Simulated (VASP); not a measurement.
All values below come from rev-vdW-DF2, VASP's PBE PAW potentials (set 64) (plane waves; VASP).

VASP input:

File KPOINTS:
```
K-points
0
gamma
 15 15 15
0 0 0
```

INCAR:
```
# general
SYSTEM   = TiN
PREC     = Accurate
ENCUT    = 520
LREAL    = .False.
LASPH    = .True.

# electronic loop
EDIFF    = 1E-7
NELM     = 100
ALGO     = Normal
LMAXMIX  = 4

# smearing
ISMEAR   = 1
SIGMA    = 0.1

# functional
GGA      = MK
LUSE_VDW = .True.
AGGAC    = 0.0
PARAM1   = 0.1234568
PARAM2   = 0.7114
ZAB_VDW  = -1.8867

# ions
ISIF     = 2

# output
LWAVE    = .False.
LCHARG   = .False.
```

**POSCAR**
```
TiN
1
    0.0000000000     2.0722538002     2.0722538002
    2.0722538002     0.0000000000     2.0722538002
    2.0722538002     2.0722538002     0.0000000000
Ti N
1 1
Direct
  0.0000000000   0.0000000000   0.0000000000
  0.5000000000   0.5000000000   0.5000000000
```

POTCAR, in this order: Ti_sv N (PBE.64 set). Program: vasp_std.

What VASP printed:

### OSZICAR
```
       N       E                     dE             d eps       ncg     rms          rms(c)
DAV:   1     0.147566151347E+03    0.14757E+03   -0.90381E+03  2880   0.171E+03
DAV:   2    -0.799625527285E+01   -0.15556E+03   -0.14912E+03  3032   0.427E+02
DAV:   3    -0.206610900378E+02   -0.12665E+02   -0.12258E+02  3528   0.117E+02
DAV:   4    -0.212762857643E+02   -0.61520E+00   -0.61279E+00  3972   0.250E+01
DAV:   5    -0.212951838328E+02   -0.18898E-01   -0.18896E-01  3744   0.360E+00    0.203E+01
DAV:   6    -0.164190699198E+02    0.48761E+01   -0.30195E+01  3444   0.735E+01    0.692E+00
DAV:   7    -0.161935761205E+02    0.22549E+00   -0.30011E+00  3264   0.234E+01    0.562E+00
DAV:   8    -0.162252678873E+02   -0.31692E-01   -0.71061E-01  3080   0.125E+01    0.319E+00
DAV:   9    -0.161776797042E+02    0.47588E-01   -0.12935E-01  3124   0.588E+00    0.106E+00
DAV:  10    -0.161749270333E+02    0.27527E-02   -0.51205E-02  3116   0.357E+00    0.477E-01
DAV:  11    -0.161737934165E+02    0.11336E-02   -0.54532E-03  3144   0.116E+00    0.107E-01
DAV:  12    -0.161737374591E+02    0.55957E-04   -0.63246E-04  3896   0.403E-01    0.313E-02
DAV:  13    -0.161737325939E+02    0.48653E-05   -0.80100E-05  3476   0.135E-01    0.674E-03
DAV:  14    -0.161737330292E+02   -0.43529E-06   -0.25698E-06  3444   0.208E-02    0.202E-03
DAV:  15    -0.161737328596E+02    0.16955E-06   -0.30970E-07  3076   0.801E-03    0.113E-03
DAV:  16    -0.161737328885E+02   -0.28886E-07   -0.29137E-08  1540   0.236E-03
   1 F= -.16173733E+02 E0= -.16173822E+02  d E =0.268068E-03
```

File OUTCAR:
```
------------------------ aborting loop because EDIFF is reached ----------------------------------------
  FORCE on cell =-STRESS in cart. coord.  units (eV):
  Direction    XX          YY          ZZ          XY          YZ          ZX
  --------------------------------------------------------------------------------------
  Total        2.2375436      2.2375436      2.2375436     -0.0000000      0.0000000     -0.0000000
  in kB      201.4295842    201.4295842    201.4295842     -0.0000000      0.0000000     -0.0000000
  external PRESSURE =     201.4295842 kB  Pullay stress =       0.0000000 kB
  volume of cell :       17.80
      direct lattice vectors                 reciprocal lattice vectors
     0.000000000  2.072253800  2.072253800    -0.241283186  0.241283186  0.241283186
     2.072253800  0.000000000  2.072253800     0.241283186 -0.241283186  0.241283186
     2.072253800  2.072253800  0.000000000     0.241283186  0.241283186 -0.241283186
 POSITION                                       TOTAL-FORCE (eV/Angst)
 -----------------------------------------------------------------------------------
      0.00000      0.00000      0.00000         0.000000      0.000000      0.000000
      2.07225      2.07225      2.07225        -0.000000     -0.000000     -0.000000
 -----------------------------------------------------------------------------------
    total drift:                                0.000000     -0.000000     -0.000000
  FREE ENERGIE OF THE ION-ELECTRON SYSTEM (eV)
  ---------------------------------------------------
  free  energy   TOTEN  =       -16.1737328885 eV

  energy  without entropy=      -16.1740009561  energy(sigma->0) =      -16.17382224
```
(Selected blocks of OUTCAR.)

The compound is TiN in the rock salt structure. This cell is one point of a volume scan, at 0.94 of the reference volume. The electron count is odd and the run is not spin-polarised, which forces a metal.
